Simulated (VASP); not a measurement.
# Energy against moment in zigzag W chain, bond 2.672 A, part 2 of 3

Aim: the energy of zigzag W chain, bond 2.672 A as a function of its total moment.

VASP 6.6.1, plane waves and PAW; the level of theory is named at each step.

So far. Step 3 (Fixed spin moment, fixed moment 0): Energy at zero smearing: -17.05403 eV.

## Step 4: Fixed spin moment, fixed moment 0.34

This step: LDA, spin-polarised, total moment fixed; plane waves and PAW (W) (VASP 6.6.1).

Input file INCAR:

```
SYSTEM = W
PREC = Normal
ENCUT = 350
EDIFF = 1E-06
NELM = 150
ISMEAR = 1
SIGMA = 0.1
LREAL = .FALSE.
ALGO = Normal
GGA = CA
NBANDS = 15
ISPIN = 2
MAGMOM = 0.17 0.17
LASPH = .TRUE.
LMAXMIX = 4
LORBIT = 11
LWAVE = .FALSE.
LCHARG = .FALSE.
KPAR = 2
AMIX = 0.2
BMIX = 1E-04
AMIX_MAG = 0.8
BMIX_MAG = 1E-04
NUPDOWN = 0.34
```

Input file POSCAR:

```
W
1.0
   12.0000000000      0.0000000000      0.0000000000
    0.0000000000     12.0000000000      0.0000000000
    0.0000000000      0.0000000000      3.2064000000
W
2
Direct
    0.4109333333      0.5000000000      0.0000000000
    0.5890666667      0.5000000000      0.5000000000
```

Input file KPOINTS:

```
Automatic mesh
0
Gamma
1 1 19
0 0 0
```

The projector-augmented-wave data sets are W (LDA family, release 64).

Launch:

```
> mpirun -np 2 vasp_std
```

What it wrote:

```text
[... set-up lines as in an earlier step ...]
 entering main loop
       N       E                     dE             d eps       ncg     rms          rms(c)
DAV:   1     0.379106050449E+02    0.37911E+02   -0.21906E+03   600   0.344E+02
DAV:   2    -0.959304198495E+01   -0.47504E+02   -0.43027E+02  1177   0.567E+01
DAV:   3    -0.189828439058E+02   -0.93898E+01   -0.88677E+01   891   0.341E+01
DAV:   4    -0.192687648021E+02   -0.28592E+00   -0.28244E+00   723   0.758E+00
DAV:   5    -0.192751067631E+02   -0.63420E-02   -0.63315E-02   965   0.948E-01    0.128E+01
DAV:   6    -0.177793625783E+02    0.14957E+01   -0.17451E+00   740   0.512E+00    0.826E+00
DAV:   7    -0.170834673698E+02    0.69590E+00   -0.30355E+00   740   0.722E+00    0.139E+00
DAV:   8    -0.170577306360E+02    0.25737E-01   -0.24470E-01   760   0.169E+00    0.731E-01
DAV:   9    -0.170538502141E+02    0.38804E-02   -0.26275E-02   773   0.523E-01    0.443E-01
DAV:  10    -0.170483804404E+02    0.54698E-02   -0.18516E-02   775   0.550E-01    0.112E-01
DAV:  11    -0.170484260759E+02   -0.45635E-04   -0.15098E-03   852   0.144E-01    0.476E-02
DAV:  12    -0.170484005198E+02    0.25556E-04   -0.26089E-04   734   0.396E-02    0.197E-02
DAV:  13    -0.170483964763E+02    0.40436E-05   -0.26986E-05   769   0.166E-02    0.108E-02
DAV:  14    -0.170483935966E+02    0.28797E-05   -0.80260E-06   869   0.105E-02    0.573E-03
DAV:  15    -0.170483935504E+02    0.46115E-07   -0.42079E-06   807   0.720E-03
   1 F= -.17048394E+02 E0= -.17048739E+02  d E =0.103549E-02  mag=     0.3400
```

Wall time 9.2 s (2 MPI ranks of Intel Xeon 6975P-C (Granite Rapids), shared host); peak memory 0.43 GiB.

Parts of OUTCAR (step 4):

```text
 Found     10 irreducible k-points:

   NELECT =      12.0000    total number of electrons

 E-fermi :  -3.5878

 spin component 1
 k-point     1 :       0.0000    0.0000    0.0000
  band No.  band energies     occupation
    ...
      2      -7.0344      1.00000
      3      -5.0589      1.00000
      4      -4.6920      1.00000
      5      -4.5727      1.00000
      6      -4.1940      1.00000
      7      -3.1777     -0.00001
      8      -3.1687     -0.00001
      9      -3.0635     -0.00000
     10      -3.0007     -0.00000
     11      -2.1752     -0.00000
    ...

 k-point     2 :       0.0000    0.0000    0.0526
  band No.  band energies     occupation
    ...
      2      -6.9615      1.00000
      3      -5.0545      1.00000
      4      -4.7570      1.00000
      5      -4.6709      1.00000
      6      -4.0224      1.00000
      7      -3.3909     -0.03541
      8      -3.1470     -0.00000
      9      -3.0217     -0.00000
     10      -2.8192     -0.00000
     11      -2.3902     -0.00000
    ...

 k-point     3 :       0.0000    0.0000    0.1053
  band No.  band energies     occupation
    ...
      3      -5.0450      1.00000
      4      -5.0437      1.00000
      5      -4.6096      1.00000
      6      -3.7800      1.00058
      7      -3.6918      1.01569
      8      -3.0919     -0.00000
      9      -2.8906     -0.00000
     10      -2.6776     -0.00000
     11      -2.6100     -0.00000
     12      -1.8987     -0.00000
    ...

 k-point     4 :       0.0000    0.0000    0.1579
  band No.  band energies     occupation
    ...
      3      -5.3140      1.00000
      4      -5.0407      1.00000
      5      -4.5154      1.00000
      6      -4.0035      1.00000
      7      -3.5867      0.96541
      8      -3.0595     -0.00000
      9      -2.9227     -0.00000
     10      -2.6665     -0.00000
     11      -2.4431     -0.00000
     12      -2.2838     -0.00000
    ...

  Total      -16.4487329     -0.0854722    -14.2594188      0.0000000      0.0000000      0.0000000
  in kB      -57.0772237     -0.2965892    -49.4802877      0.0000000      0.0000000      0.0000000
  external PRESSURE =     -35.6180335 kB  Pullay stress =       0.0000000 kB

 POSITION                                       TOTAL-FORCE (eV/Angst)
 -----------------------------------------------------------------------------------
      4.93120      6.00000      0.00000         7.666020      0.000000      0.000000
      7.06880      6.00000      1.60320        -7.666020      0.000000      0.000000
 -----------------------------------------------------------------------------------
    total drift:                                0.000000     -0.000000      0.000000

  FREE ENERGIE OF THE ION-ELECTRON SYSTEM (eV)
  ---------------------------------------------------
  free  energy   TOTEN  =       -17.0483935504 eV

  energy  without entropy=      -17.0494290364  energy(sigma->0) =      -17.04873871

 total charge
# of ion       s       p       d       tot
------------------------------------------
    1        0.678   0.200   3.794   4.672
    2        0.678   0.200   3.794   4.672
--------------------------------------------------
tot          1.356   0.401   7.588   9.344

 magnetization (x)
# of ion       s       p       d       tot
------------------------------------------
    1        0.016   0.008   0.100   0.124
    2        0.016   0.008   0.100   0.124
--------------------------------------------------
tot          0.032   0.015   0.200   0.248

[... 9 parts as in an earlier step ...]

[... 9 further parts left out ...]
```

Numbers from this step:

* energy at zero smearing: -17.05 eV
* moment of the cell, from the last line of the log: 0.34 μB

Spin moment in the PAW sphere by atom:

```csv
atom,spin moment in the PAW sphere (μB)
W1,0.124
W2,0.124
```

Force by atom:

```csv
atom,x (eV/Å),y (eV/Å),z (eV/Å),size
W1,7.67,0.00,0.00,7.67
W2,-7.67,0.00,0.00,7.67
```

Energy at zero smearing: -17.04874 eV.

## Step 5: Fixed spin moment, fixed moment 0.69

INCAR, as its differences from that of step 4:

```diff
@@ -12,3 +12,3 @@
 ISPIN = 2
-MAGMOM = 0.17 0.17
+MAGMOM = 0.34 0.34
 LASPH = .TRUE.
@@ -23,2 +23,2 @@
 BMIX_MAG = 1E-04
-NUPDOWN = 0.34
+NUPDOWN = 0.69
```

POSCAR is that of step 4.

KPOINTS is that of step 4.

Launch:

```
> mpirun -np 2 vasp_std
```

What it wrote:

```text
[... set-up lines as in an earlier step ...]
 entering main loop
       N       E                     dE             d eps       ncg     rms          rms(c)
DAV:   1     0.379721451645E+02    0.37972E+02   -0.21897E+03   600   0.344E+02
DAV:   2    -0.952391512312E+01   -0.47496E+02   -0.43185E+02  1177   0.568E+01
DAV:   3    -0.189391015136E+02   -0.94152E+01   -0.88183E+01   891   0.340E+01
DAV:   4    -0.192244756696E+02   -0.28537E+00   -0.28210E+00   716   0.758E+00
[...]
DAV:  13    -0.170301715416E+02    0.27245E-04   -0.28490E-04   831   0.556E-02    0.126E-02
DAV:  14    -0.170301722349E+02   -0.69329E-06   -0.12866E-05   878   0.117E-02    0.697E-03
DAV:  15    -0.170301723926E+02   -0.15772E-06   -0.21828E-06   560   0.429E-03
   1 F= -.17030172E+02 E0= -.17030222E+02  d E =0.147856E-03  mag=     0.6900
```

It took 9.2 s on 2 MPI ranks; peak memory 0.43 GiB.

OUTCAR, selected parts (step 5):

```text
  Total      -16.0730370     -0.0863609    -14.4283087      0.0000000      0.0000000      0.0000000
  in kB      -55.7735558     -0.2996729    -50.0663368      0.0000000      0.0000000      0.0000000
  external PRESSURE =     -35.3798552 kB  Pullay stress =       0.0000000 kB

 POSITION                                       TOTAL-FORCE (eV/Angst)
 -----------------------------------------------------------------------------------
      4.93120      6.00000      0.00000         7.490074      0.000000      0.000000
      7.06880      6.00000      1.60320        -7.490074      0.000000      0.000000
 -----------------------------------------------------------------------------------
    total drift:                                0.000000     -0.000000      0.000000

  FREE ENERGIE OF THE ION-ELECTRON SYSTEM (eV)
  ---------------------------------------------------
  free  energy   TOTEN  =       -17.0301723926 eV

  energy  without entropy=      -17.0303202483  energy(sigma->0) =      -17.03022168

 magnetization (x)
# of ion       s       p       d       tot
------------------------------------------
    1        0.032   0.012   0.209   0.253
    2        0.032   0.012   0.209   0.253
--------------------------------------------------
tot          0.063   0.024   0.418   0.505

[... 2 parts as in an earlier step ...]

[... 1 further part left out ...]
[key lines of the parts left out:]
E-fermi :  -3.6135
```

Spin moment in the PAW sphere by atom:

```csv
atom,spin moment in the PAW sphere (μB)
W1,0.253
W2,0.253
```

Energy at zero smearing: -17.03022 eV.

## Step 6: Fixed spin moment, fixed moment 1.03

INCAR, as its differences from that of step 5:

```diff
@@ -12,3 +12,3 @@
 ISPIN = 2
-MAGMOM = 0.34 0.34
+MAGMOM = 0.52 0.52
 LASPH = .TRUE.
@@ -23,2 +23,2 @@
 BMIX_MAG = 1E-04
-NUPDOWN = 0.69
+NUPDOWN = 1.03
```

POSCAR is that of step 5.

KPOINTS is that of step 5.

Launch:

```
> mpirun -np 2 vasp_std
```

What it wrote:

```text
[... set-up lines as in an earlier step ...]
 entering main loop
       N       E                     dE             d eps       ncg     rms          rms(c)
DAV:   1     0.380617424699E+02    0.38062E+02   -0.21886E+03   600   0.344E+02
DAV:   2    -0.925661476561E+01   -0.47318E+02   -0.43276E+02  1169   0.568E+01
DAV:   3    -0.188696940743E+02   -0.96131E+01   -0.89326E+01   891   0.342E+01
DAV:   4    -0.191605846817E+02   -0.29089E+00   -0.28741E+00   716   0.766E+00
[...]
DAV:  13    -0.169934234457E+02    0.19425E-04   -0.87699E-04   819   0.734E-02    0.138E-02
DAV:  14    -0.169934266840E+02   -0.32383E-05   -0.21716E-05   747   0.184E-02    0.850E-03
DAV:  15    -0.169934258759E+02    0.80803E-06   -0.17210E-06   721   0.627E-03
   1 F= -.16993426E+02 E0= -.16992685E+02  d E =-.222389E-02  mag=     1.0300
```

The job ended after 9 s (2 MPI ranks; peak memory 0.43 GiB; 17 s of CPU time).

OUTCAR, selected parts (step 6):

```text
  Total      -15.6309914     -0.0787125    -14.5494169      0.0000000      0.0000000      0.0000000
  in kB      -54.2396545     -0.2731329    -50.4865830      0.0000000      0.0000000      0.0000000
  external PRESSURE =     -34.9997902 kB  Pullay stress =       0.0000000 kB

 POSITION                                       TOTAL-FORCE (eV/Angst)
 -----------------------------------------------------------------------------------
      4.93120      6.00000      0.00000         7.285458      0.000000      0.000000
      7.06880      6.00000      1.60320        -7.285458      0.000000      0.000000
 -----------------------------------------------------------------------------------
    total drift:                                0.000000     -0.000000      0.000000

  FREE ENERGIE OF THE ION-ELECTRON SYSTEM (eV)
  ---------------------------------------------------
  free  energy   TOTEN  =       -16.9934258759 eV

  energy  without entropy=      -16.9912019813  energy(sigma->0) =      -16.99268458

 magnetization (x)
# of ion       s       p       d       tot
------------------------------------------
    1        0.049   0.017   0.306   0.372
    2        0.049   0.017   0.306   0.372
--------------------------------------------------
tot          0.098   0.033   0.612   0.743

[... 2 parts as in an earlier step ...]

[... 1 further part left out ...]
[key lines of the parts left out:]
E-fermi :  -3.7385
```

Energy at zero smearing: -16.99268 eV.

## Step 7: Fixed spin moment, fixed moment 1.37

INCAR, as its differences from that of step 6:

```diff
@@ -12,3 +12,3 @@
 ISPIN = 2
-MAGMOM = 0.52 0.52
+MAGMOM = 0.69 0.69
 LASPH = .TRUE.
@@ -23,2 +23,2 @@
 BMIX_MAG = 1E-04
-NUPDOWN = 1.03
+NUPDOWN = 1.37
```

POSCAR is that of step 6.

KPOINTS is that of step 6.

Launch:

```
> mpirun -np 2 vasp_std
```

What it wrote:

```text
[... set-up lines as in an earlier step ...]
 entering main loop
       N       E                     dE             d eps       ncg     rms          rms(c)
DAV:   1     0.381856809666E+02    0.38186E+02   -0.21877E+03   600   0.344E+02
DAV:   2    -0.916371173406E+01   -0.47349E+02   -0.43443E+02  1169   0.568E+01
DAV:   3    -0.187731943966E+02   -0.96095E+01   -0.89141E+01   883   0.341E+01
DAV:   4    -0.190745647663E+02   -0.30137E+00   -0.29747E+00   723   0.784E+00
[...]
DAV:  14    -0.169386225845E+02   -0.39272E-05   -0.23516E-05   719   0.165E-02    0.905E-03
DAV:  15    -0.169386215577E+02    0.10268E-05   -0.24523E-06   800   0.744E-03    0.479E-03
DAV:  16    -0.169386213949E+02    0.16274E-06   -0.37022E-07   454   0.245E-03
   1 F= -.16938621E+02 E0= -.16936079E+02  d E =-.762598E-02  mag=     1.3700
```

It took 10 s on 2 MPI ranks; peak memory 0.43 GiB.

OUTCAR, selected parts (step 7):

```text
  Total      -15.0601358     -0.0802048    -14.6844918      0.0000000      0.0000000      0.0000000
  in kB      -52.2587814     -0.2783113    -50.9552939      0.0000000      0.0000000      0.0000000
  external PRESSURE =     -34.4974622 kB  Pullay stress =       0.0000000 kB

 POSITION                                       TOTAL-FORCE (eV/Angst)
 -----------------------------------------------------------------------------------
      4.93120      6.00000      0.00000         7.015601      0.000000      0.000000
      7.06880      6.00000      1.60320        -7.015601      0.000000      0.000000
 -----------------------------------------------------------------------------------
    total drift:                                0.000000     -0.000000      0.000000

  FREE ENERGIE OF THE ION-ELECTRON SYSTEM (eV)
  ---------------------------------------------------
  free  energy   TOTEN  =       -16.9386213949 eV

  energy  without entropy=      -16.9309954169  energy(sigma->0) =      -16.93607940

 magnetization (x)
# of ion       s       p       d       tot
------------------------------------------
    1        0.060   0.024   0.409   0.493
    2        0.060   0.024   0.409   0.493
--------------------------------------------------
tot          0.120   0.047   0.818   0.986

[... 2 parts as in an earlier step ...]

[... 1 further part left out ...]
[key lines of the parts left out:]
E-fermi :  -3.7627
```

Spin moment in the PAW sphere by atom:

```csv
atom,spin moment in the PAW sphere (μB)
W1,0.493
W2,0.493
```

Energy at zero smearing: -16.93608 eV.

## Step 8: Fixed spin moment, fixed moment 1.71

INCAR, as its differences from that of step 7:

```diff
@@ -12,3 +12,3 @@
 ISPIN = 2
-MAGMOM = 0.69 0.69
+MAGMOM = 0.85 0.85
 LASPH = .TRUE.
@@ -23,2 +23,2 @@
 BMIX_MAG = 1E-04
-NUPDOWN = 1.37
+NUPDOWN = 1.71
```

POSCAR is that of step 7.

KPOINTS is that of step 7.

Launch:

```
> mpirun -np 2 vasp_std
```

What it wrote:

```text
[... set-up lines as in an earlier step ...]
 entering main loop
       N       E                     dE             d eps       ncg     rms          rms(c)
DAV:   1     0.383414804143E+02    0.38341E+02   -0.21868E+03   600   0.344E+02
DAV:   2    -0.913681293262E+01   -0.47478E+02   -0.43606E+02  1177   0.566E+01
DAV:   3    -0.186726359330E+02   -0.95358E+01   -0.88580E+01   876   0.339E+01
DAV:   4    -0.189712837689E+02   -0.29865E+00   -0.29446E+00   722   0.782E+00
[...]
DAV:  13    -0.168795074608E+02   -0.32566E-05   -0.30729E-04   804   0.509E-02    0.158E-02
DAV:  14    -0.168795093912E+02   -0.19304E-05   -0.72915E-06   827   0.117E-02    0.857E-03
DAV:  15    -0.168795086962E+02    0.69498E-06   -0.10183E-06   589   0.463E-03
   1 F= -.16879509E+02 E0= -.16877786E+02  d E =-.516941E-02  mag=     1.7100
```

The job ended after 9.2 s (2 MPI ranks; peak memory 0.43 GiB; 18 s of CPU time).

OUTCAR, selected parts (step 8):

```text
  Total      -14.5269345     -0.0812589    -14.7360350      0.0000000      0.0000000      0.0000000
  in kB      -50.4085690     -0.2819690    -51.1341493      0.0000000      0.0000000      0.0000000
  external PRESSURE =     -33.9415624 kB  Pullay stress =       0.0000000 kB

 POSITION                                       TOTAL-FORCE (eV/Angst)
 -----------------------------------------------------------------------------------
      4.93120      6.00000      0.00000         6.767307      0.000000      0.000000
      7.06880      6.00000      1.60320        -6.767307      0.000000      0.000000
 -----------------------------------------------------------------------------------
    total drift:                                0.000000     -0.000000      0.000000

  FREE ENERGIE OF THE ION-ELECTRON SYSTEM (eV)
  ---------------------------------------------------
  free  energy   TOTEN  =       -16.8795086962 eV

  energy  without entropy=      -16.8743392856  energy(sigma->0) =      -16.87778556

 magnetization (x)
# of ion       s       p       d       tot
------------------------------------------
    1        0.071   0.032   0.510   0.613
    2        0.071   0.032   0.510   0.613
--------------------------------------------------
tot          0.142   0.064   1.019   1.225

[... 2 parts as in an earlier step ...]

[... 1 further part left out ...]
[key lines of the parts left out:]
E-fermi :  -3.7641
```

Spin moment in the PAW sphere by atom:

```csv
atom,spin moment in the PAW sphere (μB)
W1,0.613
W2,0.613
```

Energy at zero smearing: -16.87779 eV.

[end of part 2 of 3]

[Lines on the potential files, build, host, timing and source positions are cut from VASP's logs without a mark.]

[Logs are printed without paths, hosts, clocks, repeated set-up lines and the standing remarks that a program may print on its own settings, such as how far it seeks lower states.]

[Hosts, paths, dates, database ids (printed as entryN), source tags and the programs' standing remarks are cut or masked in the printed files.]

[Runs that stopped without an error message from VASP are left out.]

[In band tables of VASP the shares of atoms and orbitals are scaled to a sum of 1 inside the atoms' spheres.]
